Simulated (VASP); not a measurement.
## RaSe: single point with PBEsol

Crystal: RaSe.

```
Ra Se
1.0
     4.34573    0.00000    0.00000
     0.00000    4.34573    0.00000
     0.00000    0.00000    4.34573
Ra Se
1 1
Direct
  0.00000 0.00000 0.00000
  0.50000 0.50000 0.50000
```

The cell comes from a database or a generator and needn't be the stable form of this composition.

```yaml
Program: VASP 6.6.1
Task: single point
Functional: PBEsol
Potentials_or_basis: VASP PAW PBE potentials, release 64 (Ra_sv, Se)
Cutoff: 520 eV
k_mesh: 4 × 4 × 4
Occupations: gaussian, width 0.05 eV
Spin: no spin polarisation
```

* Pressure: -5.8 GPa
* Band gap on the k mesh: 1.20 eV, indirect (least direct gap 1.33 eV)

Levels at points of the mesh, in eV from the valence-band top:
| k point | band 4 | band 5 | band 6 | band 7 | band 8 | band 9 | band 10 | band 11 | band 12 | band 13 |
| --- | --- | --- | --- | --- | --- | --- | --- | --- | --- | --- |
| (0.00, 0.00, 0.00) | -11.13 | -10.98 | -0.13 | -0.13 | -0.13 | 1.20 | 1.76 | 1.76 | 6.07 | 6.07 |
| (0.50, 0.00, 0.00) | -11.07 | -10.21 | -2.51 | -0.44 | -0.44 | 2.54 | 4.84 | 5.14 | 5.15 | 6.21 |
| (0.50, 0.50, 0.00) | -11.03 | -10.71 | -1.16 | -1.16 | 0.00 | 1.67 | 2.85 | 4.19 | 4.19 | 7.21 |
| (0.50, 0.50, 0.50) | -11.49 | -10.56 | -1.95 | -1.95 | -1.95 | 5.92 | 5.92 | 5.92 | 6.34 | 6.34 |

Wall time 15 s on 1 thread of Intel(R) Xeon(R) Platinum 8488C (Sapphire Rapids), with other jobs on the host, peak memory 0.18 GiB.

Caveat: the PAW data sets were made with another functional, which shifts forces and pressure a little; spin-orbit coupling is left out, which moves the levels of the heavy elements. A k mesh can miss the band edges.
